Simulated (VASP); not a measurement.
Computed with PBE GGA, VASP's PBE PAW potentials (set 64) (plane waves; VASP 6.6.1).

A VASP calculation is set up with these files.

KPOINTS:
```
k-points along high-symmetry lines
15
Line-mode
Reciprocal
  0.000000   0.000000   0.000000 ! GAMMA
  0.500000  -0.500000   0.500000 ! H

  0.500000  -0.500000   0.500000 ! H
  0.000000  -0.000000   0.500000 ! N

  0.000000  -0.000000   0.500000 ! N
  0.000000   0.000000   0.000000 ! GAMMA

  0.000000   0.000000   0.000000 ! GAMMA
  0.250000   0.250000   0.250000 ! P

  0.250000   0.250000   0.250000 ! P
  0.500000  -0.500000   0.500000 ! H

  0.250000   0.250000   0.250000 ! P
  0.000000  -0.000000   0.500000 ! N
```

### INCAR
```
! general
SYSTEM =Nb
PREC   =Accurate
ENCUT  =400
LREAL  =.False.
LASPH  =.True.
ICHARG =11

! electronic loop
EDIFF  =1E-7
NELM   =100
ALGO   =Normal
LMAXMIX=4

! smearing
ISMEAR =0
SIGMA  =0.05

! functional
GGA    =PE

! output
LWAVE  =.False.
LCHARG =.False.
LORBIT =11
```

### POSCAR
```
Nb
1
   -1.6526994059     1.6526994059     1.6526994059
    1.6526994059    -1.6526994059     1.6526994059
    1.6526994059     1.6526994059    -1.6526994059
Nb
1
Direct
  0.0000000000   0.0000000000   0.0000000000
```

POTCAR, in this order: Nb_sv (PBE.64 set). Program: vasp_std. Read from the step before: CHGCAR.

The resulting files:

OSZICAR:
```
       N       E                     dE             d eps       ncg     rms          rms(c)
DAV:   1     0.955069841504E+02    0.95507E+02   -0.66652E+03  1816   0.107E+03
DAV:   2    -0.694157088606E+01   -0.10245E+03   -0.99966E+02  1958   0.387E+02
DAV:   3    -0.108869250073E+02   -0.39454E+01   -0.37649E+01  2684   0.635E+01
DAV:   4    -0.110470561737E+02   -0.16013E+00   -0.15685E+00  2306   0.113E+01
DAV:   5    -0.110543121050E+02   -0.72559E-02   -0.72443E-02  2760   0.187E+00
DAV:   6    -0.110544500398E+02   -0.13793E-03   -0.13786E-03  2406   0.224E-01
DAV:   7    -0.110544516244E+02   -0.15846E-05   -0.15853E-05  2710   0.251E-02
DAV:   8    -0.110544516902E+02   -0.65856E-07   -0.64154E-07  2254   0.325E-03
   1 F= -.11054452E+02 E0= -.11051562E+02  d E =-.577903E-02
```

OUTCAR:
```
 val. band max:       11.5171639479   @ k =   0.0000   0.0000   0.0000

 cond. band min:      11.5643965011   @ k =   0.0357  -0.0357   0.0357



 k-point     1 :       0.0000    0.0000    0.0000
  band No.  band energies     occupation
      1     -43.2169      2.00000
      2     -18.5247      2.00000
      3     -18.5247      2.00000
      4     -18.5247      2.00000
      5       5.2259      2.00000
      6      11.5172      1.10392
      7      11.5172      1.10391
      8      11.5172      1.10391
      9      14.4187      0.00000
     10      14.4187      0.00000

 k-point     2 :       0.0357   -0.0357    0.0357
  band No.  band energies     occupation
      1     -43.2110      2.00000
      2     -18.5502      2.00000
      3     -18.5357      2.00000
      4     -18.5357      2.00000
      5       5.3318      2.00000
      6      11.5049      1.36670
      7      11.5049      1.36669
      8      11.5644      0.22807
      9      14.2563      0.00000
     10      14.4730      0.00000

 k-point     3 :       0.0714   -0.0714    0.0714
  band No.  band energies     occupation
      1     -43.1935      2.00000
      2     -18.6236      2.00000
      3     -18.5685      2.00000
      4     -18.5685      2.00000
      5       5.6404      2.00000
      6      11.4777      1.78775
      7      11.4777      1.78775
      8      11.7053      0.00000
      9      13.8069      0.00000
     10      14.6290      0.00000

 k-point     4 :       0.1071   -0.1071    0.1071
  band No.  band energies     occupation
      1     -43.1657      2.00000
      2     -18.7337      2.00000
      3     -18.6216      2.00000
      4     -18.6216      2.00000
      5       6.1269      2.00000
      6      11.4619      1.90983
      7      11.4619      1.90983
      8      11.9375      0.00000
      9      13.1572      0.00000
     10      14.8699      0.00000

 k-point     5 :       0.1429   -0.1429    0.1429
  band No.  band energies     occupation
...
```

The density is held fixed in this step, so its total energy and stress have no physical meaning. The occupations and the printed band edges follow from a Fermi level set on the path's k-points alone, not on a full mesh, so they aren't those of the crystal either: Nb is a metal and has no gap.

The compound is Nb in the bcc structure. It was relaxed first.
